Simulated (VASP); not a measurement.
Computed with PBEsol GGA, VASP's PBE PAW potentials (set 64) (plane waves; VASP 6.6.1).

Input for VASP

**POSCAR**
```
C
1
    2.4648607685     0.0000000000     0.0000000000
    0.0000000000     2.5151640495     0.0000000000
    0.0000000000     0.0000000000     3.5636261369
C
4
Direct
  0.0000000000   0.0000000000   0.9996467383
  0.5000000000   0.0000000000   0.2503532617
  0.5000000000   0.5000000000   0.4996467383
  0.0000000000   0.5000000000   0.7503532617
```

**KPOINTS**
```
K-points
0
Gamma
 9 9 6
0 0 0
```

### INCAR
```
# general
SYSTEM             =C
PREC               =Accurate
ENCUT              =620
LREAL              =.FALSE.
LASPH              =.TRUE.

# electronic loop
EDIFF              =1E-6
NELM               =100
ALGO               =Normal

# smearing
ISMEAR             =0
SIGMA              =0.05

# functional
GGA                =PS

# ions
IBRION             =2
NSW                =30
ISIF               =3
EDIFFG             =-0.01

# output
LWAVE              =.FALSE.
LCHARG             =.FALSE.

# other
LATTICE_CONSTRAINTS=.FALSE. .FALSE. .TRUE.
```

POTCAR, in this order: C (PBE.64 set). Program: vasp_std.

The resulting files:

OSZICAR:
```
       N       E                     dE             d eps       ncg     rms          rms(c)
DAV:   1     0.362084732243E+02    0.36208E+02   -0.99493E+03  2400   0.152E+03
DAV:   2    -0.373921182121E+02   -0.73601E+02   -0.67700E+02  3420   0.231E+02
DAV:   3    -0.398862860968E+02   -0.24942E+01   -0.24781E+01  3124   0.406E+01
DAV:   4    -0.399092143316E+02   -0.22928E-01   -0.22886E-01  2948   0.419E+00
DAV:   5    -0.399095757914E+02   -0.36146E-03   -0.36119E-03  3008   0.493E-01    0.814E+00
DAV:   6    -0.388462696377E+02    0.10633E+01   -0.70049E-01  2616   0.669E+00    0.480E+00
DAV:   7    -0.384768671905E+02    0.36940E+00   -0.79902E-01  2716   0.731E+00    0.101E+00
DAV:   8    -0.384776383383E+02   -0.77115E-03   -0.14276E-02  3000   0.103E+00    0.362E-02
DAV:   9    -0.384776740064E+02   -0.35668E-04   -0.10302E-04  2824   0.103E-01    0.236E-02
DAV:  10    -0.384776904964E+02   -0.16490E-04   -0.11125E-05  2960   0.354E-02    0.278E-03
DAV:  11    -0.384776901499E+02    0.34654E-06   -0.42373E-07  2032   0.565E-03
   1 F= -.38477690E+02 E0= -.38477690E+02  d E =-.384777E+02
```

File OUTCAR:
```
------------------------ aborting loop because EDIFF is reached ----------------------------------------
  FORCE on cell =-STRESS in cart. coord.  units (eV):
  Direction    XX          YY          ZZ          XY          YZ          ZX
  --------------------------------------------------------------------------------------
  Total        3.2943794     -0.0765865     -0.0021500      0.0000000      0.0000000      0.0000000
  in kB      238.9094653     -5.5540743     -0.1559171      0.0000000      0.0000000      0.0000000
  external PRESSURE =      77.7331580 kB  Pullay stress =       0.0000000 kB
  volume of cell :       22.09
      direct lattice vectors                 reciprocal lattice vectors
     2.464860768  0.000000000  0.000000000     0.405702429  0.000000000  0.000000000
     0.000000000  2.515164050  0.000000000     0.000000000  0.397588380  0.000000000
     0.000000000  0.000000000  3.563626137     0.000000000  0.000000000  0.280613050
 POSITION                                       TOTAL-FORCE (eV/Angst)
 -----------------------------------------------------------------------------------
      0.00000      0.00000      3.56237        -0.000000      0.000000     -0.000727
      1.23243      0.00000      0.89217        -0.000000     -0.000000      0.000727
      1.23243      1.25758      1.78055         0.000000      0.000000     -0.000727
      0.00000      1.25758      2.67398        -0.000000     -0.000000      0.000727
 -----------------------------------------------------------------------------------
    total drift:                                0.000000      0.000000     -0.000000
  FREE ENERGIE OF THE ION-ELECTRON SYSTEM (eV)
  ---------------------------------------------------
  free  energy   TOTEN  =       -38.4776901499 eV

  energy  without entropy=      -38.4776901499  energy(sigma->0) =      -38.47769015

 reached required accuracy - stopping structural energy minimisation
```
(Selected blocks of OUTCAR.)

The compound is C in the diamond structure. This cell is a film held at an in-plane strain of -2 % and +0 %.
